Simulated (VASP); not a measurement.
VASP runs on C (diamond) share one base input (PBE GGA, plane waves, VASP's PBE PAW potentials (set 64)) and change the settings named in each case.

**KPOINTS**
```
Automatic mesh
0
Gamma
11 11 11
0 0 0
```

### INCAR
```
ALGO  =  Normal
EDIFF  =  1E-6
ENCUT  =  520
GGA  =  PE
ISIF  =  2
ISMEAR  =  0
LASPH  =  .TRUE.
LCHARG  =  .FALSE.
LREAL  =  .FALSE.
LWAVE  =  .FALSE.
NELM  =  100
PREC  =  Accurate
SIGMA  =  0.05
SYSTEM  =  C
```

POSCAR:
```
C
1
    0.0000000000     1.7791000000     1.7686780000
    1.7594910000     0.0000000000     1.7686780000
    1.7594910000     1.7791000000     0.0000000000
C
2
Direct
  0.0000000000   0.0000000000   0.0000000000
  0.2365770000   0.2634230000   0.2634230000
```

POTCAR, in this order: C (PBE.64 set). Program: vasp_std.

```json
[
 {"change": "base run", "pressure (GPa)": "14.47", "electronic steps": "11"},
 {"change": "AMIX = 0.6, BMIX = 0.0001, IMIX = 1", "pressure (GPa)": "14.48", "electronic steps": "12"},
 {"change": "AMIX = 0.1, BMIX = 1.0, IMIX = 4", "pressure (GPa)": "14.47", "electronic steps": "12"},
 {"change": "AMIX = 0.6, BMIX = 3.0, IMIX = 4", "pressure (GPa)": "14.47", "electronic steps": "11"},
 {"change": "AMIX = 0.05, BMIX = 3.0, IMIX = 4", "pressure (GPa)": "14.47", "electronic steps": "13"},
 {"change": "AMIX = 0.1, BMIX = 1.0, IMIX = 1", "pressure (GPa)": "15.13", "electronic steps": "43"}
]
```

Mixing doesn't change the converged pressure. With AMIX = 0.1, BMIX = 1.0 and IMIX = 1, the density moves so slowly that the energy change falls below EDIFF before the density has converged, so 15.13 GPa is an artefact.

Left out are runs that ran out of time, are held back, or changed the cell or the kind of run, fixed moments of cells without a moment, rows past the twelfth, gaps on odd meshes, pressures of charged cells and columns that move by less than the noise.

The compound is C in the diamond structure. The cell was not relaxed at this level, it is distorted from the ideal structure.
